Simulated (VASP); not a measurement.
## Driving VASP from ASE on YPt2

Do ASE scripts that read YPt2 from different structure formats give one answer, and do several routes find one equilibrium volume? All runs use LDA. Left out of this account: 1 further run (fields: a reference on another mesh). The start is a cell from a database of measured crystal structures.

Calculated with VASP 6.6.1; LDA; plane waves and PAW (Y_sv, Pt).

### Step 1. Set-up

The structure is cubic, space group Fd-3m (No. 227). The conventional cell has a = 7.590 Å, b = 7.590 Å, c = 7.590 Å, α = 90.00°, β = 90.00°, γ = 90.00°. Y has 12 Pt at 3.15 Å and 4 Y at 3.29 Å nearest. Nearest to Pt lie 6 Pt at 2.68 Å and 6 Y at 3.15 Å. Farther neighbours are not listed.

As a file:

```
Y Pt
1.0
     0.00000    3.79500    3.79500
     3.79500    0.00000    3.79500
     3.79500    3.79500    0.00000
Y Pt
2 4
Direct
  0.00000 0.00000 0.00000
  0.25000 0.25000 0.25000
  0.62500 0.62500 0.62500
  0.12500 0.62500 0.62500
  0.62500 0.62500 0.12500
  0.62500 0.12500 0.62500
```

### Step 2. Self-consistent run (LDA, through ASE)

A single point through ASE, with the structure typed into the script.

File run.py:

```python
import numpy as np
from ase.calculators.vasp import Vasp
from ase import Atoms
from ase.dft.bandgap import bandgap

atoms = Atoms(['Y', 'Y', 'Pt', 'Pt', 'Pt', 'Pt'],
              cell=[[0.0, 3.795, 3.795], [3.795, 0.0, 3.795], [3.795, 3.795, 0.0]],
              scaled_positions=[[0.0, 0.0, 0.0], [0.25, 0.25, 0.25], [0.625, 0.625, 0.625], [0.125, 0.625, 0.625], [0.625, 0.625, 0.125], [0.625, 0.125, 0.625]],
              pbc=True)

calc = Vasp(
    xc='lda',
    pp='LDA',
    prec='Accurate',
    encut=400,
    ediff=1e-06,
    nelm=100,
    ismear=-1,
    sigma=0.05,
    lreal=False,
    algo='Normal',
    nbands=38,
    lasph=True,
    lorbit=11,
    lwave=False,
    lcharg=False,
    kpar=4,
    isif=2,
    pp_version='64',
    setups={'Y': '_sv', 'Pt': ''},
    kpts=(7, 7, 7),
    gamma=True,
    txt='vasp.out',
)
atoms.calc = calc

print("energy (eV):", round(atoms.get_potential_energy(), 6))
print("Fermi level (eV):", round(calc.get_fermi_level(), 4))
print("forces (eV/A):")
print(np.round(atoms.get_forces(), 4))
print("stress (GPa, Voigt, tension positive):", np.round(atoms.get_stress() * 160.21766, 3))
gap, p1, p2 = bandgap(calc, direct=False)
print("gap on the mesh (eV):", round(gap, 4))
```

Potentials, in the order of the species: Y_sv and Pt (LDA family, release 64).

Run with:

```bash
export ASE_VASP_COMMAND="mpirun -np 4 vasp_std"
python run.py
```

Output:

```text
energy (eV): -50.649155
Fermi level (eV): 8.362
forces (eV/A):
[[ 0. -0. -0.]
 [-0.  0. -0.]
 [-0. -0.  0.]
 [-0. -0.  0.]
 [-0. -0.  0.]
 [-0. -0.  0.]]
stress (GPa, Voigt, tension positive): [ 3.362  3.362  3.362 -0.     0.    -0.   ]
gap on the mesh (eV): 0.0
```

The job ended after 9.4 s (4 MPI ranks of Intel Xeon 6975P-C (Granite Rapids), shared host; peak memory 0.8 GiB).

The logs omit lines about the potential files and the build; timing stands in the text.

ASE turned this into the INCAR:

```
ENCUT = 400.000000
SIGMA = 0.050000
EDIFF = 1.00e-06
ALGO = Normal
PREC = Accurate
ISIF = 2
ISMEAR = -1
KPAR = 4
LORBIT = 11
NBANDS = 38
NELM = 100
LASPH = .TRUE.
LCHARG = .FALSE.
LWAVE = .FALSE.
LREAL = .FALSE.
```

ASE turned this into the KPOINTS:

```
KPOINTS created by Atomic Simulation Environment
0
Gamma
7 7 7
0 0 0
```

vasp.out:

```text
[banner, memory and clock lines left out]
running    4 mpi-ranks, on    1 nodes
 distrk:  each k-point on    1 cores,    4 groups
 distr:  one band on    1 cores,    1 groups

 POSCAR found type information on POSCAR Y Pt
 POSCAR found :  2 types and       6 ions
 LDA part: xc-table for (Slater(with rela. corr.)+CA(PZ))
 , standard interpolation
 POSCAR, INCAR and KPOINTS ok, starting setup
 FFT: planning ... GRIDC
 FFT: planning ... GRID_SOFT
 FFT: planning ... GRID
 WAVECAR not read
 entering main loop
       N       E                     dE             d eps       ncg     rms          rms(c)
DAV:   1     0.318916767662E+03    0.31892E+03   -0.27141E+04  1520   0.131E+03
DAV:   2    -0.323014597220E+02   -0.35122E+03   -0.33429E+03  1660   0.323E+02
DAV:   3    -0.528241210938E+02   -0.20523E+02   -0.20019E+02  2412   0.585E+01
DAV:   4    -0.535128811935E+02   -0.68876E+00   -0.68606E+00  2018   0.980E+00
DAV:   5    -0.535286488409E+02   -0.15768E-01   -0.15766E-01  2122   0.142E+00    0.517E+01
DAV:   6    -0.513415435291E+02    0.21871E+01   -0.60923E+00  1640   0.136E+01    0.249E+01
DAV:   7    -0.509674666702E+02    0.37408E+00   -0.29841E+00  1908   0.730E+00    0.185E+01
DAV:   8    -0.506753635520E+02    0.29210E+00   -0.14073E+00  1958   0.596E+00    0.401E+00
DAV:   9    -0.506647391538E+02    0.10624E-01   -0.11711E-01  1694   0.188E+00    0.145E+00
DAV:  10    -0.506627608106E+02    0.19783E-02   -0.12013E-02  1978   0.414E-01    0.275E-01
DAV:  11    -0.506628810269E+02   -0.12022E-03   -0.19293E-03  1672   0.245E-01    0.344E-01
DAV:  12    -0.506627256832E+02    0.15534E-03   -0.38366E-04  1678   0.100E-01    0.169E-02
DAV:  13    -0.506627292241E+02   -0.35408E-05   -0.31075E-05  1970   0.229E-02    0.447E-02
DAV:  14    -0.506627285197E+02    0.70432E-06   -0.31569E-06  1532   0.836E-03
   1 F= -.50662729E+02 E0= -.50649155E+02  d E =-.271465E-01
```

From OUTCAR (step 2):

```text
ion  position               nearest neighbor table
   1  0.000  0.000  0.000-   3 3.15   6 3.15   3 3.15   4 3.15   3 3.15   4 3.15   5 3.15   6 3.15
                             6 3.15   5 3.15   5 3.15   4 3.15   2 3.29   2 3.29   2 3.29   2 3.29
   2  0.250  0.250  0.250-   4 3.15   5 3.15   6 3.15   3 3.15   3 3.15   4 3.15   3 3.15   6 3.15
                             5 3.15   4 3.15   5 3.15   6 3.15   1 3.29   1 3.29   1 3.29   1 3.29
   3  0.625  0.625  0.625-   4 2.68   5 2.68   6 2.68   5 2.68   6 2.68   4 2.68   1 3.15   2 3.15
                             1 3.15   2 3.15   1 3.15   2 3.15
   4  0.125  0.625  0.625-   3 2.68   5 2.68   6 2.68   3 2.68   5 2.68   6 2.68   2 3.15   2 3.15
                             1 3.15   1 3.15   2 3.15   1 3.15
   5  0.625  0.625  0.125-   3 2.68   3 2.68   4 2.68   6 2.68   6 2.68   4 2.68   1 3.15   2 3.15
                             1 3.15   2 3.15   1 3.15   2 3.15
   6  0.625  0.125  0.625-   3 2.68   5 2.68   3 2.68   4 2.68   5 2.68   4 2.68   2 3.15   1 3.15
                             1 3.15   2 3.15   2 3.15   1 3.15

  LATTYP: Found a face centered cubic cell.
 ALAT       =     7.5900000000

 Subroutine GETGRP returns: Found 48 space group operations
 (whereof 24 operations were pure point group operations)

The static configuration has the point symmetry T_d .
 The point group associated with its full space group is O_h .

 Found     20 irreducible k-points:

   k-points           NKPTS =     20   k-points in BZ     NKDIM =     20   number of bands    NBANDS=     38

   dimension x,y,z NGX =    36 NGY =   36 NGZ =   36
   dimension x,y,z NGXF=    72 NGYF=   72 NGZF=   72

   ENCUT  =  400.0 eV  29.40 Ry    5.42 a.u.   8.75  8.75  8.75*2*pi/ulx,y,z

   NELECT =      62.0000    total number of electrons

 k-points in reciprocal lattice and weights: KPOINTS created by Atomic Simulation Env
   0.00000000  0.00000000  0.00000000       0.003
   0.14285714  0.00000000  0.00000000       0.023
   0.28571429  0.00000000  0.00000000       0.023
   0.42857143  0.00000000  0.00000000       0.023
   0.14285714  0.14285714  0.00000000       0.017
   0.28571429  0.14285714  0.00000000       0.070
   0.42857143  0.14285714  0.00000000       0.070
  -0.42857143  0.14285714  0.00000000       0.070
  -0.28571429  0.14285714  0.00000000       0.070
[...]
-0.42857143  0.42857143  0.14285714       0.070
  -0.28571429  0.42857143  0.14285714       0.070

 average (electrostatic) potential at core
       1 -32.2585       2 -32.2585       3 -65.8690       4 -65.8690       5 -65.8690
       6 -65.8690

 E-fermi :   8.3620

 k-point     1 :       0.0000    0.0000    0.0000
  band No.  band energies     occupation
    ...
     27       7.2961      2.00000
     28       7.2961      2.00000
     29       7.9818      1.99900
     30       7.9818      1.99900
     31       7.9818      1.99900
     32       8.9772      0.00001
     33       8.9772      0.00001
     34       8.9772      0.00001
     35       8.9834      0.00001
     36      10.3222      0.00000
    ...

 k-point     2 :       0.1429    0.0000    0.0000
  band No.  band energies     occupation
    ...
     28       7.3773      2.00000
     29       7.5339      2.00000
     30       7.9995      1.99858
     31       7.9995      1.99858
     32       8.3076      1.49571
     33       8.9770      0.00001
     34       9.2338      0.00000
     35       9.2338      0.00000
     36      10.2066      0.00000
     37      10.2066      0.00000
    ...

 k-point     3 :       0.2857    0.0000    0.0000
  band No.  band energies     occupation
    ...
     26       6.4969      2.00000
     27       6.4969      2.00000
     28       6.9922      2.00000
     29       6.9922      2.00000
     30       8.3123      1.45974
     31       8.6570      0.00546
     32       8.6570      0.00546
     33       8.9768      0.00001
     34       9.3387      0.00000
     35       9.3387      0.00000
    ...

  Total       -2.2937747     -2.2937747     -2.2937747      0.0000000      0.0000000     -0.0000000
  in kB      -33.6198674    -33.6198674    -33.6198674      0.0000000      0.0000000     -0.0000000
  external PRESSURE =     -33.6198674 kB  Pullay stress =       0.0000000 kB

  energy-cutoff  :      400.00
  volume of cell :      109.31
      direct lattice vectors                 reciprocal lattice vectors
     0.000000000  3.795000000  3.795000000    -0.131752306  0.131752306  0.131752306
     3.795000000  0.000000000  3.795000000     0.131752306 -0.131752306  0.131752306
     3.795000000  3.795000000  0.000000000     0.131752306  0.131752306 -0.131752306

 POSITION                                       TOTAL-FORCE (eV/Angst)
 -----------------------------------------------------------------------------------
      0.00000      0.00000      0.00000         0.000000     -0.000000     -0.000000
      1.89750      1.89750      1.89750        -0.000000      0.000000     -0.000000
      4.74375      4.74375      4.74375        -0.000000     -0.000000      0.000000
      4.74375      2.84625      2.84625        -0.000000     -0.000000      0.000000
      2.84625      2.84625      4.74375        -0.000000     -0.000000      0.000000
      2.84625      4.74375      2.84625        -0.000000     -0.000000      0.000000
 -----------------------------------------------------------------------------------
    total drift:                                0.000000      0.000000      0.000000

  FREE ENERGIE OF THE ION-ELECTRON SYSTEM (eV)
  ---------------------------------------------------
  free  energy   TOTEN  =       -50.6627285197 eV

  energy  without entropy=      -50.6355820459  energy(sigma->0) =      -50.64915528

 total charge
# of ion       s       p       d       f       tot
--------------------------------------------------
    1        2.237   6.359   0.987   0.051   9.634
    2        2.237   6.359   0.987   0.051   9.634
    3        0.735   0.651   8.055   0.000   9.441
    4        0.735   0.651   8.055   0.000   9.441
    5        0.735   0.651   8.055   0.000   9.441
    6        0.735   0.651   8.055   0.000   9.441
--------------------------------------------------
tot          7.414  15.323  34.195   0.101  57.033

[... 3 further parts left out ...]
```

At this level the cell is under a tension of 3.4 GPa, so at these settings it is away from equilibrium.

Numbers from this step:

* SCF cycles: 14
* electrons: 62
* bands: 38
* irreducible k-points: 20
* symmetry operations: 48
* free energy (TOTEN): -50.6627 eV
* energy at zero smearing: -50.6492 eV
* Fermi energy: 8.362 eV
* pressure: -3.362 GPa
* metallic: yes

The pressure is -3.36 GPa and the largest force 0.000 eV/Å, so the cell is not at a minimum at these settings.

### Step 3. Total energy, forces and stress (LDA, through ASE)

The single point through ASE, with the structure read from a CIF in P1. The mesh changes to 5×5×5, so this is no clean test of the format.

run.py: that of step 2 with these lines changed.

```diff
@@ -2,9 +2,6 @@
 from ase.calculators.vasp import Vasp
-from ase import Atoms
+from ase.io import read
 from ase.dft.bandgap import bandgap
 
-atoms = Atoms(['Y', 'Y', 'Pt', 'Pt', 'Pt', 'Pt'],
-              cell=[[0.0, 3.795, 3.795], [3.795, 0.0, 3.795], [3.795, 3.795, 0.0]],
-              scaled_positions=[[0.0, 0.0, 0.0], [0.25, 0.25, 0.25], [0.625, 0.625, 0.625], [0.125, 0.625, 0.625], [0.625, 0.625, 0.125], [0.625, 0.125, 0.625]],
-              pbc=True)
+atoms = read('YPt2.cif')
 
@@ -30,3 +27,3 @@
     setups={'Y': '_sv', 'Pt': ''},
-    kpts=(7, 7, 7),
+    kpts=(5, 5, 5),
     gamma=True,
```

File YPt2.cif:

```cif
data_YPt2
_cell_length_a 5.36694047
_cell_length_b 5.36694047
_cell_length_c 5.36694047
_cell_angle_alpha 60.00000000
_cell_angle_beta 60.00000000
_cell_angle_gamma 60.00000000
_space_group_name_H-M_alt 'P1'
_space_group_name_Hall 'P 1'
_space_group_IT_number 1
loop_
_space_group_symop_operation_xyz
'x,y,z'
loop_
_atom_site_label
_atom_site_type_symbol
_atom_site_symmetry_multiplicity
_atom_site_Wyckoff_symbol
_atom_site_fract_x
_atom_site_fract_y
_atom_site_fract_z
_atom_site_occupancy
Y1 Y 1 a 0.0000000000 0.0000000000 0.0000000000 1
Y2 Y 1 a 0.2500000000 0.2500000000 0.2500000000 1
Pt1 Pt 1 a 0.6250000000 0.6250000000 0.6250000000 1
Pt2 Pt 1 a 0.1250000000 0.6250000000 0.6250000000 1
Pt3 Pt 1 a 0.6250000000 0.6250000000 0.1250000000 1
Pt4 Pt 1 a 0.6250000000 0.1250000000 0.6250000000 1
```

Output:

```text
energy (eV): -50.703229
Fermi level (eV): 8.3846
forces (eV/A):
[[-0. -0.  0.]
 [ 0.  0. -0.]
 [-0. -0. -0.]
 [-0. -0. -0.]
 [-0. -0. -0.]
 [-0. -0. -0.]]
stress (GPa, Voigt, tension positive): [3.593 3.593 3.593 0.    0.    0.   ]
gap on the mesh (eV): 0.0
```

The job ended after 7 s (4 MPI ranks; peak memory 0.73 GiB; 24 s of CPU time).

The INCAR that ASE wrote:

```
ENCUT = 400.000000
SIGMA = 0.050000
EDIFF = 1.00e-06
ALGO = Normal
PREC = Accurate
ISIF = 2
ISMEAR = -1
KPAR = 4
LORBIT = 11
NBANDS = 38
NELM = 100
LASPH = .TRUE.
LCHARG = .FALSE.
LWAVE = .FALSE.
LREAL = .FALSE.
```

The KPOINTS that ASE wrote:

```
KPOINTS created by Atomic Simulation Environment
0
Gamma
5 5 5
0 0 0
```

vasp.out:

```text
[... set-up lines as in an earlier step ...]
 entering main loop
       N       E                     dE             d eps       ncg     rms          rms(c)
DAV:   1     0.317075407850E+03    0.31708E+03   -0.27076E+04   760   0.131E+03
DAV:   2    -0.323423038165E+02   -0.34942E+03   -0.33133E+03   828   0.326E+02
DAV:   3    -0.528115092777E+02   -0.20469E+02   -0.19999E+02  1186   0.588E+01
DAV:   4    -0.535497061683E+02   -0.73820E+00   -0.73687E+00  1014   0.102E+01
DAV:   5    -0.535641530586E+02   -0.14447E-01   -0.14446E-01  1054   0.140E+00    0.516E+01
DAV:   6    -0.513419462000E+02    0.22222E+01   -0.59080E+00   814   0.134E+01    0.255E+01
DAV:   7    -0.509182089193E+02    0.42374E+00   -0.25623E+00   966   0.667E+00    0.167E+01
DAV:   8    -0.507263565515E+02    0.19185E+00   -0.11418E+00   994   0.535E+00    0.352E+00
DAV:   9    -0.507110513335E+02    0.15305E-01   -0.11242E-01   824   0.180E+00    0.120E+00
DAV:  10    -0.507105112649E+02    0.54007E-03   -0.67357E-03   994   0.300E-01    0.244E-01
DAV:  11    -0.507105759165E+02   -0.64652E-04   -0.90891E-04   884   0.169E-01    0.204E-01
DAV:  12    -0.507105195435E+02    0.56373E-04   -0.16396E-04   844   0.646E-02    0.107E-02
DAV:  13    -0.507105215846E+02   -0.20411E-05   -0.14804E-05  1010   0.158E-02    0.388E-02
DAV:  14    -0.507105208197E+02    0.76496E-06   -0.25436E-06   742   0.766E-03
   1 F= -.50710521E+02 E0= -.50703229E+02  d E =-.145827E-01
```

Parts of OUTCAR (step 3):

```text
  LATTYP: Found a face centered cubic cell.
 ALAT       =     7.5900000011

 Found     10 irreducible k-points:

   k-points           NKPTS =     10   k-points in BZ     NKDIM =     10   number of bands    NBANDS=     38

   NELECT =      62.0000    total number of electrons

 E-fermi :   8.3846

 k-point     1 :       0.0000    0.0000    0.0000
  band No.  band energies     occupation
    ...
     27       7.3022      2.00000
     28       7.3022      2.00000
     29       7.9844      1.99933
     30       7.9844      1.99933
     31       7.9844      1.99933
     32       8.9655      0.00002
     33       8.9655      0.00002
     34       8.9655      0.00002
     35       8.9742      0.00002
     36      10.3273      0.00000
    ...

 k-point     2 :       0.2000   -0.0000   -0.0000
  band No.  band energies     occupation
    ...
     28       7.2175      2.00000
     29       7.2175      2.00000
     30       8.2137      1.93650
     31       8.2420      1.89072
     32       8.2420      1.89072
     33       8.9653      0.00002
     34       9.3308      0.00000
     35       9.3308      0.00000
     36      10.1548      0.00000
     37      10.1548      0.00000
    ...

  Total       -2.4513659     -2.4513659     -2.4513659     -0.0000000     -0.0000000     -0.0000000
  in kB      -35.9296831    -35.9296831    -35.9296831     -0.0000000     -0.0000000     -0.0000000
  external PRESSURE =     -35.9296831 kB  Pullay stress =       0.0000000 kB

  energy-cutoff  :      400.00
  volume of cell :      109.31
      direct lattice vectors                 reciprocal lattice vectors
     5.366940470  0.000000000  0.000000000     0.186325898 -0.107575307 -0.076067229
     2.683470235  4.647906788  0.000000000     0.000000000  0.215150614 -0.076067229
     2.683470235  1.549302263  4.382088544     0.000000000  0.000000000  0.228201687

 POSITION                                       TOTAL-FORCE (eV/Angst)
 -----------------------------------------------------------------------------------
      0.00000      0.00000      0.00000        -0.000000     -0.000000      0.000000
      2.68347      1.54930      1.09552         0.000000      0.000000     -0.000000
      6.70868      3.87326      2.73881        -0.000000     -0.000000     -0.000000
      4.02521      3.87326      2.73881        -0.000000     -0.000000     -0.000000
      5.36694      3.09860      0.54776        -0.000000     -0.000000     -0.000000
      5.36694      1.54930      2.73881        -0.000000     -0.000000     -0.000000
 -----------------------------------------------------------------------------------
    total drift:                                0.000000      0.000000      0.000000

  FREE ENERGIE OF THE ION-ELECTRON SYSTEM (eV)
  ---------------------------------------------------
  free  energy   TOTEN  =       -50.7105208197 eV

  energy  without entropy=      -50.6959381265  energy(sigma->0) =      -50.70322947

 total charge
# of ion       s       p       d       f       tot
--------------------------------------------------
    1        2.234   6.361   0.991   0.050   9.636
    2        2.234   6.361   0.991   0.050   9.636
    3        0.735   0.651   8.054   0.000   9.440
    4        0.735   0.651   8.054   0.000   9.440
    5        0.735   0.651   8.054   0.000   9.440
    6        0.735   0.651   8.054   0.000   9.440
--------------------------------------------------
tot          7.407  15.325  34.199   0.101  57.032

[... 4 parts as in an earlier step ...]

[... 7 further parts left out ...]
```

The k-mesh is coarse for a metal. At this level the cell is under a tension of 3.6 GPa, so at these settings it is away from equilibrium.

This step gave:

```
irreducible k-points    : 10
free energy (TOTEN)     : -50.7105 eV
energy at zero smearing : -50.7032 eV
Fermi energy            : 8.385 eV
pressure                : -3.593 GPa
```

The energy lies -9.01 meV an atom from the first script, on another mesh.

(Part 1 of 3 ends here.)

[Lines on the potential files, build, host, timing and source positions are cut from VASP's logs without a mark.]

[Logs are printed without paths, hosts, clocks, repeated set-up lines and the standing remarks that a program may print on its own settings, such as how far it seeks lower states.]

[Hosts, paths, dates, database ids (printed as entryN), source tags and the programs' standing remarks are cut or masked in the printed files.]

[A measured line is paired with the nearest computed mode of its activity, which favours agreement.]

[In band tables of VASP the shares of atoms and orbitals are scaled to a sum of 1 inside the atoms' spheres.]
